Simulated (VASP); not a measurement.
AlP (zinc blende): the LDA mean ε∞ (DFPT) against the volume, with the cell scaled uniformly; LDA's own equilibrium is at 20.070 Å³/atom. VASP (PAW), 400 eV cut-off, 10×10×10 Γ-centred mesh, Gaussian smearing of 0.010 eV, potentials Al P.  Fit the value as a straight line in ln V.

```tsv
V (Å³/atom)	LDA mean ε∞ (DFPT)
17.661	8.40
18.263	8.37
18.865	8.36
19.468	8.37
```

Q: Fit the rows as the text says and predict the value at 20.07.

A: The slope against ln V is -0.31. The line misses the rows by up to 0.01 and gives 8.35 at 20.07. The run gave 8.40, +0.05 from the line. The values pass through a shallow minimum near 18.9 Å³/atom and rise again towards equilibrium, so a straight line is the wrong form here and its slope is no guide to the trend at equilibrium.

Left out are failed runs and those whose mesh is unfit for this quantity.

The compound is AlP in the zinc blende structure.
